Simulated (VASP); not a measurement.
# MgPd (F-43m) in VASP: relaxation of cell and atoms with PBE

Aim: the relaxation of cell and atoms of MgPd with PBE.

All numbers are computed with VASP 6.6.1; they aren't measurements. Logs are shortened: lines on timing, memory, paths and dates and some standing lists are left out, and cuts for length are marked.

## Step 1: The cell of the first run

It takes space group F-43m (No. 216, cubic). Conventional cell: a = 5.881 Å, b = 5.881 Å, c = 5.881 Å, α = 90.00°, β = 90.00°, γ = 90.00°. Within 3.4 Å of Mg (site symmetry -43m) lie 4 Pd at 2.55 Å. Pd (site symmetry -43m) has 4 Mg at 2.55 Å within 3.4 Å.

## Step 2: Relaxation of cell and atoms, PBE

INCAR reads:

```
PREC = Accurate
ENCUT = 600
EDIFF = 1E-7
ISMEAR = -1
SIGMA = 0.05
LREAL = F
LASPH = T
NELM = 120
ALGO = Normal
ISIF = 3
LWAVE = F
LCHARG = F
GGA = PE
IBRION = 2
NSW = 60
EDIFFG = -0.03
GGA_COMPAT = F
NELMIN = 4
```

KPOINTS reads:

```
Automatic mesh
0
Gamma
  6 6 6
```

POSCAR reads:

```
MgPd
1.0
    0.0000000000      2.9406197238      2.9406197238
    2.9406197238      0.0000000000      2.9406197238
    2.9406197238      2.9406197238      0.0000000000
Mg Pd
1 1
Direct
    0.0000000000      0.0000000000      0.0000000000
    0.2500000000      0.2500000000      0.2500000000
```

Potentials or basis: VASP PAW PBE potentials, release 64 (Mg, Pd).

Command:

```bash
$ cat potpaw_PBE.64/Mg/POTCAR potpaw_PBE.64/Pd/POTCAR > POTCAR
$ mpirun -np 1 vasp_std > vasp.out
```

OUTCAR:

```text
PREC = Accurate
   ENCUT = 600
   EDIFF = 1E-7
   ISMEAR = -1
   LREAL = F
   LASPH = T
   NELM = 120
   ISIF = 3
   GGA = PE
   IBRION = 2
   NSW = 60
   EDIFFG = -0.03
   NELMIN = 4

 ion  position               nearest neighbor table
   1  0.000  0.000  0.000-   2 2.55   2 2.55   2 2.55   2 2.55
   2  0.250  0.250  0.250-   1 2.55   1 2.55   1 2.55   1 2.55

  LATTYP: Found a face centered cubic cell.
 ALAT       =     5.8812394476

  Lattice vectors:

 A1 = (   0.0000000000,   2.9406197238,   2.9406197238)
 A2 = (   2.9406197238,   0.0000000000,   2.9406197238)
 A3 = (   2.9406197238,   2.9406197238,   0.0000000000)

Analysis of symmetry for initial positions (statically):
=====================================================================
 Subroutine PRICEL returns:
 Original cell was already a primitive cell.

 Routine SETGRP: Setting up the symmetry group for a
 face centered cubic supercell.

 Subroutine GETGRP returns: Found 24 space group operations
 (whereof 24 operations were pure point group operations)
 out of a pool of 48 trial point group operations.

The static configuration has the point symmetry T_d .

Analysis of symmetry for dynamics (positions and initial velocities):
=====================================================================
 Subroutine PRICEL returns:
 Original cell was already a primitive cell.

 Routine SETGRP: Setting up the symmetry group for a
 face centered cubic supercell.

 Subroutine GETGRP returns: Found 24 space group operations
 (whereof 24 operations were pure point group operations)
 out of a pool of 48 trial point group operations.

The dynamic configuration has the point symmetry T_d .

 Subroutine INISYM returns: Found 24 space group operations
 (whereof 24 operations are pure point group operations),
 and found     1 'primitive' translations

----------------------------------------------------------------------------------------

                                     Primitive cell

  volume of cell :      50.8565

  direct lattice vectors                    reciprocal lattice vectors
     0.000000000  2.940619724  2.940619724    -0.170032186  0.170032186  0.170032186
     2.940619724  0.000000000  2.940619724     0.170032186 -0.170032186  0.170032186
     2.940619724  2.940619724  0.000000000     0.170032186  0.170032186 -0.170032186

  length of vectors
     4.158664295  4.158664295  4.158664295     0.294504385  0.294504385  0.294504385

  position of ions in fractional coordinates (direct lattice)
     0.000000000  0.000000000  0.000000000
     0.250000000  0.250000000  0.250000000

  ion indices of the primitive-cell ions
   primitive index   ion index
                 1           1
                 2           2

----------------------------------------------------------------------------------------

 KPOINTS: Automatic mesh

Automatic generation of k-mesh.
 Grid dimensions read from file:
 generate k-points for:    6    6    6

 Generating k-lattice:

  Cartesian coordinates                     Fractional coordinates (reciprocal lattice)
    -0.028338698  0.028338698  0.028338698     0.166666667  0.000000000  0.000000000
     0.028338698 -0.028338698  0.028338698     0.000000000  0.166666667  0.000000000
     0.028338698  0.028338698 -0.028338698     0.000000000  0.000000000  0.166666667

  Length of vectors
     0.049084064  0.049084064  0.049084064

  Shift w.r.t. Gamma in fractional coordinates (k-lattice)
     0.000000000  0.000000000  0.000000000

 Subroutine IBZKPT returns following result:
 ===========================================

 Found     16 irreducible k-points:

 Following reciprocal coordinates:
            Coordinates               Weight
  0.000000  0.000000  0.000000      1.000000
  0.166667  0.000000  0.000000      8.000000
  0.333333  0.000000  0.000000      8.000000
  0.500000  0.000000  0.000000      4.000000
  0.166667  0.166667  0.000000      6.000000
  0.333333  0.166667  0.000000     24.000000
[... 8 lines left out ...]
 -0.333333  0.333333  0.166667     24.000000
 -0.333333  0.500000  0.166667     12.000000
   k-points           NKPTS =     16   k-points in BZ     NKDIM =     16   number of bands    NBANDS=     10
   number of dos      NEDOS =    301   number of ions     NIONS =      2
   total plane-waves  NPLWV =  46656
   dimension x,y,z NGX =    36 NGY =   36 NGZ =   36
   dimension x,y,z NGXF=    72 NGYF=   72 NGZF=   72
   ions per type =               1   1
   NGX,Y,Z   is equivalent  to a cutoff of  14.39, 14.39, 14.39 a.u.
   NGXF,Y,Z  is equivalent  to a cutoff of  28.78, 28.78, 28.78 a.u.
 SYSTEM =  unknown system
   PREC   = accura    normal or accurate (medium, high low for compatibility)
   ISTART =      0    job   : 0-new  1-cont  2-samecut
   ICHARG =      2    charge: 1-file 2-atom 10-const
   ISPIN  =      1    spin polarized calculation?
   LNONCOLLINEAR =      F non collinear calculations
   LSORBIT =      F    spin-orbit coupling
   LASPH  =      T    aspherical Exc in radial PAW
   ENCUT  =  600.0 eV  44.10 Ry    6.64 a.u.   8.31  8.31  8.31*2*pi/ulx,y,z
   NELM   =    120;   NELMIN=  4; NELMDL= -5     # of ELM steps
   EDIFF  = 0.1E-06   stopping-criterion for ELM
   LREAL  =      F    real-space projection
   EDIFFG = -.3E-01   stopping-criterion for IOM
   NSW    =     60    number of steps for IOM
   IBRION =      2    ionic relax: 0-MD 1-quasi-New 2-CG
   NFREE  =      1    steps in history (QN), initial steepest desc. (CG)
   ISIF   =      3    stress and relaxation
   ISYM   =      2    0-nonsym 1-usesym 2-fastsym
   POTIM  = 0.5000    time-step for ionic-motion
   TEBEG  =    0.0;   TEEND  =   0.0 temperature during run
   PSTRESS=    0.0 pullay stress
   NELECT =      12.0000    total number of electrons
   NUPDOWN=      -1.0000    fix difference up-down
   EMIN   =  10.00;   EMAX   =-10.00  energy-range for DOS
   EFERMI =   0.00;   METHOD = LEGACY
   ISMEAR =    -1;   SIGMA  =   0.05  broadening in eV -4-tet -1-fermi 0-gaus
   EFERMI_NEDOS =   21; number of points for ismear=-14 and -15
   IALGO  =     38    algorithm
   IMIX   =      4    mixing-type and parameters
     AMIX     =   0.40;   BMIX     =  1.00
     AMIX_MAG =   1.60;   BMIX_MAG =  1.00
  volume/ion in A,a.u.               =      25.43       171.60
  Fermi-wavevector in a.u.,A,eV,Ry     =   1.011625  1.911695 13.924011  1.023386
  Thomas-Fermi vector in A             =   2.144686
   LORBIT       =      0    0 simple, 1 ext, 2 COOP (PROOUT), +10 PAW based schemes
   GGA     = PE    functional components
   LHFCALC =     F    Hartree Fock is set to
   AEXX    =    0.0000 exact exchange contribution
   IVDW    =     0    specifies the selected vdW correction
   LEPSILON=     F    determine dielectric tensor
   LRPA    =     F    only Hartree local field effects (RPA)
 conjugate gradient relaxation of ions
 non-spin polarized calculation
  energy-cutoff  :      600.00
  volume of cell :       50.86
 maximum number of plane-waves:      1714
 NGX is ok and might be reduce to    36
   NGX = 17   NGY = 17   NGZ = 17

 number of electron      11.9999999 magnetization

 Free energy of the ion-electron system (eV)
  ---------------------------------------------------
  ext. energy  EPLUGINS =         0.00000000
  ---------------------------------------------------
  free energy    TOTEN  =        -6.27297116 eV

  energy without entropy =       -6.26453553  energy(sigma->0) =       -6.26875335

 E-fermi :   2.5708     XC(G=0):  -8.7848

 val. band max:        2.2689719796   @ k =   0.5000   0.5000   0.0000
 cond. band min:       2.5929670697   @ k =  -0.3333   0.5000   0.1667
 fundamental gap:      0.3239950901
 Fermi energy:         2.5707573932

 k-point     1 :       0.0000    0.0000    0.0000
  band No.  band energies     occupation
      1      -2.5353      2.00000
      2       0.1539      2.00000
      3       0.1539      2.00000
      4       0.1539      2.00000
      5       0.6059      2.00000
      6       0.6059      2.00000
      7      10.0475      0.00000
      8      10.0475      0.00000
      9      10.0475      0.00000
     10      11.8622      0.00000

 k-point     2 :       0.1667    0.0000    0.0000
  band No.  band energies     occupation
      1      -2.1686      2.00000
      2       0.1287      2.00000
      3       0.2083      2.00000
      4       0.2083      2.00000
      5       0.5977      2.00000
      6       0.5977      2.00000
      7       7.3691      0.00000
      8       9.5489      0.00000
      9       9.5489      0.00000
     10      11.7620      0.00000

 k-point     3 :       0.3333    0.0000    0.0000
  band No.  band energies     occupation
      1      -1.2499      2.00000
      2       0.2492      2.00000
      3       0.2492      2.00000
      4       0.2752      2.00000
      5       0.6655      2.00000
      6       0.6655      2.00000
      7       4.1621      0.00000
      8       8.8527      0.00000
      9       8.8527      0.00000
     10      11.2459      0.00000

 k-point     4 :       0.5000    0.0000    0.0000
  band No.  band energies     occupation
      1      -0.7769      2.00000
      2       0.2365      2.00000
      3       0.2365      2.00000
      4       0.7417      2.00000
      5       0.7417      2.00000
      6       1.4492      2.00000
      7       1.7600      2.00000
      8       8.5438      0.00000
      9       8.5438      0.00000
     10      10.9959      0.00000
[... 118 lines left out ...]
 k-point    14 :       0.5000    0.3333    0.1667
  band No.  band energies     occupation
      1      -0.5955      2.00000
      2       0.0461      2.00000
      3       0.2157      2.00000
      4       0.5294      2.00000
      5       0.6623      2.00000
      6       1.0838      2.00000
      7       4.5943      0.00000
      8       5.3582      0.00000
      9       6.8640      0.00000
     10      10.8561      0.00000

 k-point    15 :      -0.3333    0.3333    0.1667
  band No.  band energies     occupation
      1      -0.3373      2.00000
      2       0.1045      2.00000
      3       0.2700      2.00000
      4       0.5485      2.00000
      5       0.6777      2.00000
      6       2.0639      1.99992
      7       2.9639      0.00077
      8       5.0810      0.00000
      9       6.0860      0.00000
     10      11.0719      0.00000

 k-point    16 :      -0.3333    0.5000    0.1667
  band No.  band energies     occupation
      1      -0.2701      2.00000
      2      -0.0632      2.00000
      3       0.3813      2.00000
      4       0.6704      2.00000
      5       0.7112      2.00000
      6       2.5930      0.78148
      7       3.0907      0.00006
      8       4.7455      0.00000
      9       5.0755      0.00000
     10      10.6467      0.00000

------------------------ aborting loop because EDIFF is reached ----------------------------------------

  FORCE on cell =-STRESS in cart. coord.  units (eV):
  Direction    XX          YY          ZZ          XY          YZ          ZX
  --------------------------------------------------------------------------------------
  -------------------------------------------------------------------------------------
  Total        0.0434617      0.0434617      0.0434617      0.0000000      0.0000000      0.0000000
  in kB        1.3692109      1.3692109      1.3692109      0.0000000      0.0000000      0.0000000
  external PRESSURE =       1.3692109 kB  Pullay stress =       0.0000000 kB

 VOLUME and BASIS-vectors are now :
 -----------------------------------------------------------------------------
  energy-cutoff  :      600.00
  volume of cell :       50.86
      direct lattice vectors                 reciprocal lattice vectors
     0.000000000  2.940619724  2.940619724    -0.170032186  0.170032186  0.170032186
     2.940619724  0.000000000  2.940619724     0.170032186 -0.170032186  0.170032186
     2.940619724  2.940619724  0.000000000     0.170032186  0.170032186 -0.170032186

 POSITION                                       TOTAL-FORCE (eV/Angst)
 -----------------------------------------------------------------------------------
      0.00000      0.00000      0.00000        -0.000000     -0.000000      0.000000
      1.47031      1.47031      1.47031         0.000000      0.000000     -0.000000
 -----------------------------------------------------------------------------------
    total drift:                               -0.000000     -0.000000     -0.000000

  FREE ENERGIE OF THE ION-ELECTRON SYSTEM (eV)
  ---------------------------------------------------
  free  energy   TOTEN  =        -6.2729711571 eV

  energy  without entropy=       -6.2645355332  energy(sigma->0) =       -6.26875335

 reached required accuracy - stopping structural energy minimisation
```

It took 15 s on 1 thread of Intel Xeon 8481C, shared host; peak memory 0.2 GiB.

Results:

- Free energy: -6.2730 eV
- Pressure after relaxing: 0.1 GPa
- Band gap on the k mesh: zero (bands 6 and 7 overlap by 0.83 eV)

Final structure:
```
Mg Pd
1.0
     0.00000    2.94062    2.94062
     2.94062    0.00000    2.94062
     2.94062    2.94062    0.00000
Mg Pd
1 1
Direct
  0.00000 0.00000 0.00000
  0.25000 0.25000 0.25000
```

Levels at points of the mesh, in eV from the Fermi level:
```
           k point  band 2  band 3  band 4  band 5  band 6  band 7  band 8  band 9  band 10
(0.00, 0.00, 0.00)   -2.42   -2.42   -2.42   -1.96   -1.96    7.48    7.48    7.48     9.29
(0.50, 0.00, 0.00)   -2.33   -2.33   -1.83   -1.83   -1.12   -0.81    5.97    5.97     8.43
(0.50, 0.50, 0.00)   -2.85   -1.88   -1.88   -1.73   -0.30    0.10    3.32    3.32     5.92
```

Caveat: the relaxation stopped at its first step, so nothing moved.

The gap in the log of VASP goes by the Fermi energy; the results here count the filled bands.